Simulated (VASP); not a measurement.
# 1T-MnCl2 under 1T-ZrS2, AA in VASP, part 2 of 4

Wanted: how 1T-MnCl2 under 1T-ZrS2, AA relaxes, and what it costs to take an electron out.

VASP 6.6.1; PBE with D3(BJ), spin-polarised from a ferromagnetic start; plane waves and PAW (Cl, Mn, S, Zr_sv).

So far. Step 2 (Surface relaxation): The run used up its steps with a largest force of 0.09 eV/Å at its last finished step, so it is continued.

### Step 3. Going on with the relaxation

The relaxation goes on from its last finished geometry.

File INCAR:

```
SYSTEM = ZrMnS2Cl2
PREC = Normal
ENCUT = 400
EDIFF = 1E-05
NELM = 120
ISMEAR = -1
SIGMA = 0.05
LREAL = .FALSE.
ALGO = Fast
GGA = PE
IVDW = 12
NBANDS = 31
ISPIN = 2
MAGMOM = 0.6 0.6 4 0.6 0.6 0.6
LMAXMIX = 4
LORBIT = 11
LWAVE = .FALSE.
LCHARG = .FALSE.
KPAR = 2
IBRION = 1
NSW = 40
ISIF = 3
EDIFFG = -0.02
POTIM = 0.3
IDIPOL = 3
LDIPOL = .TRUE.
DIPOL = 0.5 0.5 0.489
LATTICE_CONSTRAINTS = .TRUE. .TRUE. .FALSE.
```

File POSCAR:

```
ZrMnS2Cl2
1.0
    3.6482291961      0.0000000000      0.0000000000
   -1.8241145980      3.1594591626      0.0000000000
    0.0000000000      0.0000000000     26.1595386706
Cl Mn S Zr
2 1 2 1
Direct
    0.6666666667      0.3333333333      0.3250089313
    0.3333333333      0.6666666667      0.4319303923
    0.0000000000      0.0000000000      0.3786823045
    0.6666666667      0.3333333333      0.5432866458
    0.3333333333      0.6666666667      0.6541098520
    0.0000000000      0.0000000000      0.5986280545
```

File KPOINTS:

```
Automatic mesh
0
Gamma
12 12 1
0 0 0
```

PAW data sets: Cl, Mn, S and Zr_sv (PBE family, release 64).

Run with:

```console
$ mpirun -np 2 vasp_std
```

Output:

```text
[... set-up lines as in an earlier step ...]
 entering main loop
       N       E                     dE             d eps       ncg     rms          rms(c)
DAV:   1     0.424373421013E+03    0.42437E+03   -0.15832E+04  2420   0.974E+02
DAV:   2     0.233859682735E+02   -0.40099E+03   -0.38278E+03  2843   0.285E+02
DAV:   3    -0.365381875949E+02   -0.59924E+02   -0.58096E+02  3652   0.111E+02
DAV:   4    -0.403504701670E+02   -0.38123E+01   -0.37457E+01  3682   0.322E+01
DAV:   5    -0.406585977895E+02   -0.30813E+00   -0.30713E+00  3972   0.542E+00    0.238E+01
RMM:   6    -0.106410532859E+03   -0.65752E+02   -0.10247E+02  2749   0.808E+01    0.918E+01
RMM:   7    -0.583395129366E+02    0.48071E+02   -0.17314E+01  2579   0.374E+01    0.514E+01
RMM:   8    -0.348899067492E+02    0.23450E+02   -0.12058E+01  2877   0.170E+01    0.184E+01
RMM:   9    -0.294908243387E+02    0.53991E+01   -0.27182E+00  2719   0.100E+01    0.192E+01
RMM:  10    -0.308746819185E+02   -0.13839E+01   -0.91512E-01  3064   0.474E+00    0.153E+01
RMM:  11    -0.348691122780E+02   -0.39944E+01   -0.25133E+00  3118   0.609E+00    0.107E+01
RMM:  12    -0.349684771193E+02   -0.99365E-01   -0.11291E+00  3243   0.476E+00    0.967E+00
RMM:  13    -0.358991651666E+02   -0.93069E+00   -0.79087E-01  3327   0.353E+00    0.639E+00
RMM:  14    -0.365345577986E+02   -0.63539E+00   -0.49714E-01  3338   0.267E+00    0.423E+00
RMM:  15    -0.368356728265E+02   -0.30112E+00   -0.28118E-01  3363   0.200E+00    0.309E+00
RMM:  16    -0.368080431975E+02    0.27630E-01   -0.91489E-02  3323   0.132E+00    0.269E+00
RMM:  17    -0.367916340898E+02    0.16409E-01   -0.60809E-02  3380   0.101E+00    0.202E+00
RMM:  18    -0.368670216968E+02   -0.75388E-01   -0.54209E-02  3399   0.971E-01    0.151E+00
RMM:  19    -0.369393326575E+02   -0.72311E-01   -0.44320E-02  3371   0.837E-01    0.116E+00
RMM:  20    -0.370164277517E+02   -0.77095E-01   -0.39630E-02  3353   0.750E-01    0.712E-01
RMM:  21    -0.371057181684E+02   -0.89290E-01   -0.31598E-02  3466   0.670E-01    0.488E-01
RMM:  22    -0.371594166400E+02   -0.53698E-01   -0.18657E-02  3349   0.510E-01    0.415E-01
RMM:  23    -0.371961761891E+02   -0.36760E-01   -0.14343E-02  3416   0.451E-01    0.278E-01
RMM:  24    -0.372278525896E+02   -0.31676E-01   -0.78339E-03  3361   0.306E-01    0.230E-01
RMM:  25    -0.372467028540E+02   -0.18850E-01   -0.39270E-03  3334   0.228E-01    0.200E-01
RMM:  26    -0.372656882438E+02   -0.18985E-01   -0.34329E-03  3341   0.207E-01    0.166E-01
RMM:  27    -0.372704771533E+02   -0.47889E-02   -0.32688E-03  3286   0.209E-01    0.109E-01
RMM:  28    -0.372706986478E+02   -0.22149E-03   -0.12957E-03  3230   0.136E-01    0.835E-02
RMM:  29    -0.372707956909E+02   -0.97043E-04   -0.82861E-04  3159   0.116E-01    0.555E-02
RMM:  30    -0.372707086700E+02    0.87021E-04   -0.61927E-04  3133   0.923E-02    0.252E-02
RMM:  31    -0.372706067595E+02    0.10191E-03   -0.35636E-04  2970   0.715E-02    0.169E-02
RMM:  32    -0.372705685353E+02    0.38224E-04   -0.22770E-04  2673   0.565E-02    0.134E-02
RMM:  33    -0.372705782522E+02   -0.97169E-05   -0.14282E-04  2320   0.450E-02    0.148E-02
RMM:  34    -0.372705845274E+02   -0.62752E-05   -0.90281E-05  2179   0.365E-02
   1 F= -.38819600E+02 E0= -.38819599E+02  d E =-.388196E+02  mag=     4.9996
 BRION: g(F)=  0.392E-03 g(S)=  0.287E-05
 bond charge predicted
       N       E                     dE             d eps       ncg     rms          rms(c)
DAV:   1    -0.372708250961E+02   -0.24684E-03   -0.12760E-02  2632   0.409E-01    0.770E-02
RMM:   2    -0.372708715021E+02   -0.46406E-04   -0.53726E-04  2679   0.126E-01    0.278E-02
RMM:   3    -0.372708923897E+02   -0.20888E-04   -0.12269E-04  2575   0.574E-02    0.269E-02
RMM:   4    -0.372709002762E+02   -0.78865E-05   -0.18846E-05  1768   0.305E-02
   2 F= -.38819978E+02 E0= -.38819977E+02  d E =-.377531E-03  mag=     4.9998
 BRION: g(F)=  0.177E-03 g(S)=  0.117E-05 retain N=  1 mean eig= 2.78
 eig:   2.779
 bond charge predicted
       N       E                     dE             d eps       ncg     rms          rms(c)
DAV:   1    -0.372710542242E+02   -0.16183E-03   -0.46879E-02  2790   0.873E-01    0.140E-01
RMM:   2    -0.372711842923E+02   -0.13007E-03   -0.18344E-03  2855   0.247E-01    0.465E-02
RMM:   3    -0.372712231052E+02   -0.38813E-04   -0.39515E-04  2940   0.113E-01    0.474E-02
RMM:   4    -0.372712294146E+02   -0.63094E-05   -0.58861E-05  2212   0.461E-02
   3 F= -.38820358E+02 E0= -.38820357E+02  d E =-.380279E-03  mag=     4.9998
 BRION: g(F)=  0.705E-05 g(S)=  0.439E-04 retain N=  1 mean eig= 0.55
 eig:   0.547
 reached required accuracy - stopping structural energy minimisation
```

The job ended after 3.4 min (2 MPI ranks of AMD EPYC 7R43, shared host; peak memory 0.69 GiB; 6.7 min of CPU time).

OUTCAR, selected parts (step 3):

```text
  LATTYP: Found a hexagonal cell.
 ALAT       =     3.6482291961
 C/A-ratio  =     7.1704756649

The static configuration has the point symmetry C_3v.

 Found     19 irreducible k-points:

   ENCUT  =  400.0 eV  29.40 Ry    5.42 a.u.   5.95  5.95 42.66*2*pi/ulx,y,z

   NELECT =      45.0000    total number of electrons

 Edisp (eV)   -1.54908

 dipolmoment           0.000000      0.000000      0.006124 electrons x Angstroem

 E-fermi :  -1.4506

 spin component 1
 k-point     1 :       0.0000    0.0000    0.0000
  band No.  band energies     occupation
    ...
     21      -2.7578      1.00000
     22      -2.0595      0.99999
     23      -2.0595      0.99999
     24      -1.9802      0.99997
     25      -1.9802      0.99997
     26      -0.3404      0.00000
     27      -0.3404      0.00000
     28       0.5582      0.00000
     29       1.9805      0.00000
     30       3.2159      0.00000
    ...

 k-point     2 :       0.0833    0.0000    0.0000
  band No.  band energies     occupation
    ...
     21      -2.6423      1.00000
     22      -2.5032      1.00000
     23      -2.2501      1.00000
     24      -2.1169      1.00000
     25      -2.0243      0.99999
     26      -0.2730      0.00000
     27      -0.0903      0.00000
     28       0.6691      0.00000
     29       2.1911      0.00000
     30       2.8771      0.00000
    ...

 k-point     3 :       0.1667    0.0000    0.0000
  band No.  band energies     occupation
    ...
     21      -3.4042      1.00000
     22      -2.6142      1.00000
     23      -2.5707      1.00000
     24      -2.2352      1.00000
     25      -2.0891      1.00000
     26      -0.3419      0.00000
     27       0.3976      0.00000
     28       0.9477      0.00000
     29       2.4168      0.00000
     30       2.8488      0.00000
    ...

 k-point     4 :       0.2500    0.0000    0.0000
  band No.  band energies     occupation
    ...
     21      -3.4532      1.00000
     22      -2.8911      1.00000
     23      -2.6246      1.00000
     24      -2.3256      1.00000
     25      -2.1259      1.00000
     26      -0.5408      0.00000
     27       0.8420      0.00000
     28       1.2347      0.00000
     29       2.6079      0.00000
     30       3.1508      0.00000
    ...

 Edisp (eV)   -1.54913

  Total      -0.06747    -0.06747    -0.00249    -0.00000    -0.00000     0.00000
  in kB      -0.35865    -0.35865    -0.01324    -0.00000    -0.00000     0.00000
  external pressure =       -0.24 kB  Pullay stress =        0.00 kB

  energy-cutoff  :      400.00
  volume of cell :      301.38
      direct lattice vectors                 reciprocal lattice vectors
     3.647370587 -0.000000000  0.000000000     0.274170111  0.158292188  0.000000000
    -1.823685294  3.158715586  0.000000000     0.000000000  0.316584375  0.000000000
     0.000000000  0.000000000 26.159538671     0.000000000  0.000000000  0.038226974

 POSITION                                       TOTAL-FORCE (eV/Angst)
 -----------------------------------------------------------------------------------
      1.82369      1.05291      8.50226         0.000000      0.000000     -0.003488
     -0.00000      2.10581     11.29710        -0.000000      0.000000     -0.009368
      0.00000      0.00000      9.90585        -0.000000      0.000000     -0.004303
      1.82369      1.05291     14.20610         0.000000     -0.000000      0.003658
     -0.00000      2.10581     17.11869         0.000000      0.000000      0.009958
      0.00000     -0.00000     15.66051        -0.000000      0.000000      0.003543
 -----------------------------------------------------------------------------------
    total drift:                                0.000000      0.000000      0.007469

  FREE ENERGIE OF THE ION-ELECTRON SYSTEM (eV)
  ---------------------------------------------------
  free  energy   TOTEN  =       -38.8203582776 eV

  energy  without entropy=      -38.8203556135  energy(sigma->0) =      -38.82035695

 reached required accuracy - stopping structural energy minimisation

 vacuum level on the upper side and lower side of the slab         4.586         4.482

 total charge
# of ion       s       p       d       tot
------------------------------------------
    1        1.600   3.530   0.000   5.130
    2        1.602   3.530   0.000   5.131
    3        0.200   0.206   4.910   5.316
    4        1.346   2.417   0.000   3.763
    5        1.345   2.415   0.000   3.760
    6        2.174   6.025   1.445   9.644
--------------------------------------------------
tot          8.266  18.122   6.356  32.744

 magnetization (x)
# of ion       s       p       d       tot
------------------------------------------
    1        0.009   0.096   0.000   0.105
    2        0.009   0.095   0.000   0.104
    3        0.031   0.024   4.374   4.429
    4        0.000   0.000   0.000   0.000
    5        0.000   0.000   0.000   0.000
    6        0.000   0.000   0.002   0.002
--------------------------------------------------
tot          0.050   0.215   4.376   4.641

[... 4 parts as in an earlier step ...]

[... 10 further parts left out ...]
```

CONTCAR:

```
ZrMnS2Cl2
   1.00000000000000
     3.6473705874833562   -0.0000000000000136    0.0000000000000000
    -1.8236852936917012    3.1587155857261204    0.0000000000000000
     0.0000000000000000    0.0000000000000000   26.1595386705999999
  Cl              Mn              S               Zr
     2     1     2     1
Direct
     0.6666666667000030    0.3333333332999970    0.3250157518995347
     0.3333333332999970    0.6666666667000030    0.4318540186376965
     0.0000000000000000    0.0000000000000000    0.3786705694836705
     0.6666666667000030    0.3333333332999970    0.5430562206938687
     0.3333333332999970    0.6666666667000030    0.6543956123033995
     0.0000000000000000   -0.0000000000000000    0.5986540073818316
```

The cell holds one magnetic atom, so no antiferromagnetic order fits into it. The gap is read on the k-mesh alone, so it is an upper bound where the band edges lie off the mesh. LASPH is off, so gradient terms of the non-spherical density inside the spheres are left out; for open d or f shells this can shift gaps and moments. The data set Mn keeps the semicore shell frozen, which is cheaper and a little less accurate. The run keeps the 6 symmetry operations of its start, so it cannot find a distortion of lower symmetry.

Step by step:

| step | energy less that of the first step (eV) | largest force (eV/Å) | pressure (GPa) | volume (Å³) |
| --- | --- | --- | --- | --- |
| 1 | 0.0000 | 0.0896 | 0.02 | 301.53 |
| 2 | -0.0004 | 0.0589 | 0.02 | 301.48 |
| 3 | -0.0008 | 0.0100 | -0.02 | 301.38 |

| cell as run | before | after | change |
| --- | --- | --- | --- |
| a (Å) | 3.648 | 3.647 | -0.0 % |
| b (Å) | 3.648 | 3.647 | -0.0 % |

Final coordinates:

```cif
data_structure
_symmetry_space_group_name_H-M 'P 1'
_symmetry_Int_Tables_number 1
_cell_length_a 3.6474
_cell_length_b 3.6474
_cell_length_c 26.1595
_cell_angle_alpha 90.000
_cell_angle_beta 90.000
_cell_angle_gamma 120.000
_cell_volume 301.38
loop_
_atom_site_label
_atom_site_type_symbol
_atom_site_fract_x
_atom_site_fract_y
_atom_site_fract_z
_atom_site_occupancy
Cl1 Cl 0.66667 0.33333 0.32502 1
Cl2 Cl 0.33333 0.66667 0.43185 1
Mn3 Mn 0.00000 0.00000 0.37867 1
S4 S 0.66667 0.33333 0.54306 1
S5 S 0.33333 0.66667 0.65440 1
Zr6 Zr 0.00000 0.00000 0.59865 1
```

This step gave:

```
electronic cycles                                 : 42
electrons                                         : 45
free energy (TOTEN)                               : -38.82 eV
Fermi energy                                      : -1.451 eV
moment of the cell, from the last line of the log : 5.000 μB
metallic                                          : no
dipole moment                                     : 0, 0, 0.006124 e·Å
gap on the k-mesh                                 : 1.052 eV
least direct gap on the k-mesh                    : 1.151 eV
```

Spin moment in the PAW sphere by atom:

| atom | spin moment in the PAW sphere (μB) |
| --- | --- |
| Cl1 | 0.10 |
| Cl2 | 0.10 |
| Mn3 | 4.43 |
| S4 | 0.00 |
| S5 | 0.00 |
| Zr6 | 0.00 |

The run ended after 3 ionic steps, 0.001 eV below its first step, once forces and stress met EDIFFG = -0.02.

### Step 4. Vacuum level and density of states

A static run writes the electrostatic potential without exchange and correlation (LVHAR), which is flat in the vacuum and gives the level to count from. The dipole correction cancels the field that unlike faces would set up across the vacuum.

File INCAR:

```
SYSTEM = ZrMnS2Cl2
PREC = Normal
ENCUT = 360
EDIFF = 1E-06
NELM = 120
ISMEAR = -1
SIGMA = 0.05
LREAL = .FALSE.
ALGO = Fast
GGA = PE
IVDW = 12
NBANDS = 41
ISPIN = 2
MAGMOM = 0.6 0.6 4 0.6 0.6 0.6
LMAXMIX = 4
LORBIT = 11
LWAVE = .FALSE.
LCHARG = .TRUE.
IDIPOL = 3
LDIPOL = .TRUE.
DIPOL = 0.5 0.5 0.489
LVHAR = .TRUE.
LVACPOTAV = .TRUE.
LELF = .TRUE.
NEDOS = 1500
```

File POSCAR:

```
ZrMnS2Cl2
1.0
    3.6473705875      0.0000000000      0.0000000000
   -1.8236852937      3.1587155857      0.0000000000
    0.0000000000      0.0000000000     26.1595386706
Cl Mn S Zr
2 1 2 1
Direct
    0.6666666667      0.3333333333      0.3250157519
    0.3333333333      0.6666666667      0.4318540186
    0.0000000000      0.0000000000      0.3786705695
    0.6666666667      0.3333333333      0.5430562207
    0.3333333333      0.6666666667      0.6543956123
    0.0000000000      0.0000000000      0.5986540074
```

KPOINTS is that of step 3.

Run with:

```console
$ mpirun -np 2 vasp_std
```

Output:

```text
[banner, memory and clock lines left out]
running    2 mpi-ranks, on    1 nodes
 distrk:  each k-point on    2 cores,    1 groups
 distr:  one band on    1 cores,    2 groups

 POSCAR found type information on POSCAR ClMnS Zr
 POSCAR found :  4 types and       6 ions
 LDA part: xc-table for (Slater+PW92), standard interpolation
|                                                                             |
|           W    W    AA    RRRRR   N    N  II  N    N   GGGG   !!!           |
|           W    W   A  A   R    R  NN   N  II  NN   N  G    G  !!!           |
|           W    W  A    A  R    R  N N  N  II  N N  N  G       !!!           |
|           W WW W  AAAAAA  RRRRR   N  N N  II  N  N N  G  GGG   !            |
|           WW  WW  A    A  R   R   N   NN  II  N   NN  G    G                |
|           W    W  A    A  R    R  N    N  II  N    N   GGGG   !!!           |
|                                                                             |
|     The number of bands has been changed from the values supplied in        |
|     The orbitals not found in the WAVECAR file will be initialized with     |
|     random numbers, which is usually adequate. For correlated               |
|     calculations, however, you should redo the groundstate calculation.     |
|     I found NBANDS = 41. Now, NBANDS = 42.                                  |
|                                                                             |

 POSCAR, INCAR and KPOINTS ok, starting setup
 FFT: planning ... GRIDC
 FFT: planning ... GRID_SOFT
 FFT: planning ... GRID
 WAVECAR not read
 entering main loop
       N       E                     dE             d eps       ncg     rms          rms(c)
DAV:   1     0.349507146182E+03    0.34951E+03   -0.14545E+04  3248   0.662E+02
DAV:   2     0.491069087020E+01   -0.34460E+03   -0.31824E+03  3574   0.202E+02
DAV:   3    -0.379005591067E+02   -0.42811E+02   -0.41706E+02  4880   0.746E+01
DAV:   4    -0.404549571529E+02   -0.25544E+01   -0.25281E+01  5024   0.209E+01
DAV:   5    -0.406694956017E+02   -0.21454E+00   -0.21434E+00  5224   0.316E+00    0.237E+01
RMM:   6    -0.109508405619E+03   -0.68839E+02   -0.75291E+01  4608   0.538E+01    0.948E+01
RMM:   7    -0.520104502956E+02    0.57498E+02   -0.12055E+01  4189   0.245E+01    0.517E+01
RMM:   8    -0.321733907652E+02    0.19837E+02   -0.79353E+00  4227   0.139E+01    0.189E+01
RMM:   9    -0.361147446204E+02   -0.39414E+01   -0.21771E+00  4684   0.472E+00    0.170E+01
RMM:  10    -0.333208617010E+02    0.27939E+01   -0.84194E-01  4475   0.490E+00    0.132E+01
RMM:  11    -0.348091747363E+02   -0.14883E+01   -0.10047E+00  4473   0.326E+00    0.976E+00
RMM:  12    -0.358661487401E+02   -0.10570E+01   -0.96767E-01  4703   0.282E+00    0.659E+00
RMM:  13    -0.365293655324E+02   -0.66322E+00   -0.66423E-01  4918   0.243E+00    0.350E+00
RMM:  14    -0.365242907027E+02    0.50748E-02   -0.16457E-01  5064   0.136E+00    0.225E+00
RMM:  15    -0.366933504082E+02   -0.16906E+00   -0.57796E-02  5247   0.813E-01    0.189E+00
RMM:  16    -0.367793095140E+02   -0.85959E-01   -0.42352E-02  5111   0.609E-01    0.150E+00
RMM:  17    -0.368817610977E+02   -0.10245E+00   -0.28927E-02  5155   0.483E-01    0.125E+00
RMM:  18    -0.370637281475E+02   -0.18197E+00   -0.67737E-02  5060   0.718E-01    0.833E-01
RMM:  19    -0.371115903568E+02   -0.47862E-01   -0.18321E-02  5287   0.396E-01    0.680E-01
RMM:  20    -0.371468386524E+02   -0.35248E-01   -0.59532E-03  5336   0.231E-01    0.548E-01
RMM:  21    -0.371918700071E+02   -0.45031E-01   -0.39514E-03  4896   0.216E-01    0.415E-01
RMM:  22    -0.372178424873E+02   -0.25972E-01   -0.32267E-03  5029   0.180E-01    0.290E-01
RMM:  23    -0.372382795671E+02   -0.20437E-01   -0.26020E-03  5059   0.153E-01    0.195E-01
RMM:  24    -0.372562688066E+02   -0.17989E-01   -0.31599E-03  5113   0.154E-01    0.117E-01
RMM:  25    -0.372653798910E+02   -0.91111E-02   -0.98368E-04  5193   0.898E-02    0.122E-01
RMM:  26    -0.372690917573E+02   -0.37119E-02   -0.81640E-04  5011   0.935E-02    0.867E-02
RMM:  27    -0.372694777409E+02   -0.38598E-03   -0.36578E-04  5245   0.551E-02    0.594E-02
RMM:  28    -0.372695551483E+02   -0.77407E-04   -0.12869E-04  5350   0.343E-02    0.390E-02
WARNING in EDDRMM: call to ZHEGV failed, returncode =   8  4      4
RMM:  29    -0.372695903476E+02   -0.35199E-04   -0.42134E-05  5345   0.203E-02    0.242E-02
RMM:  30    -0.372696591086E+02   -0.68761E-04   -0.90555E-06  4991   0.117E-02    0.204E-02
RMM:  31    -0.372697578655E+02   -0.98757E-04   -0.61411E-06  4618   0.113E-02    0.145E-02
RMM:  32    -0.372698545279E+02   -0.96662E-04   -0.11228E-05  4730   0.128E-02    0.813E-03
RMM:  33    -0.372699145372E+02   -0.60009E-04   -0.53644E-06  4484   0.801E-03    0.513E-03
RMM:  34    -0.372699541175E+02   -0.39580E-04   -0.23802E-06  3909   0.679E-03    0.317E-03
RMM:  35    -0.372699796774E+02   -0.25560E-04   -0.13137E-06  3597   0.486E-03    0.193E-03
RMM:  36    -0.372699910863E+02   -0.11409E-04   -0.51588E-07  3237   0.385E-03    0.120E-03
RMM:  37    -0.372699940375E+02   -0.29511E-05   -0.17202E-07  3106   0.268E-03    0.108E-03
RMM:  39    -0.372700080905E+02   -0.71522E-05   -0.13766E-07  2945   0.171E-03    0.646E-04
RMM:  40    -0.372700100591E+02   -0.19686E-05   -0.44928E-08  2697   0.140E-03    0.456E-04
RMM:  41    -0.372700126046E+02   -0.25455E-05   -0.37009E-08  2556   0.973E-04    0.229E-04
RMM:  42    -0.372700162519E+02   -0.36473E-05   -0.42552E-08  2721   0.111E-03    0.211E-04
RMM:  43    -0.372700170237E+02   -0.77186E-06   -0.17918E-08  2426   0.933E-04
|                                                                             |
|           W    W    AA    RRRRR   N    N  II  N    N   GGGG   !!!           |
|           W    W   A  A   R    R  NN   N  II  NN   N  G    G  !!!           |
|           W    W  A    A  R    R  N N  N  II  N N  N  G       !!!           |
|           W WW W  AAAAAA  RRRRR   N  N N  II  N  N N  G  GGG   !            |
|           WW  WW  A    A  R   R   N   NN  II  N   NN  G    G                |
|           W    W  A    A  R    R  N    N  II  N    N   GGGG   !!!           |
|                                                                             |
|     Did not find any points to average over, which means that no vacuum     |
|     field-free region was found. Please increase the size of  your cell     |
|     in the dimension of the dipole correction to obtain accurate            |
|     workfunction values.                                                    |
|                                                                             |

   1 F= -.38819146E+02 E0= -.38819145E+02  d E =-.274785E-05  mag=     5.0000
```

It took 5.2 min on 2 MPI ranks; peak memory 0.49 GiB; 10 min of CPU time.

(Continued in part 3 of 4.)

[Lines on the potential files, build, host, timing and source positions are cut from VASP's logs without a mark.]

[Logs are printed without paths, hosts, clocks, repeated set-up lines and the standing remarks that a program may print on its own settings, such as how far it seeks lower states.]

[Hosts, paths, dates, database ids (printed as entryN), source tags and the programs' standing remarks are cut or masked in the printed files.]

[Runs that stopped without an error message from VASP are left out.]

[In band tables of VASP the shares of atoms and orbitals are scaled to a sum of 1 inside the atoms' spheres.]
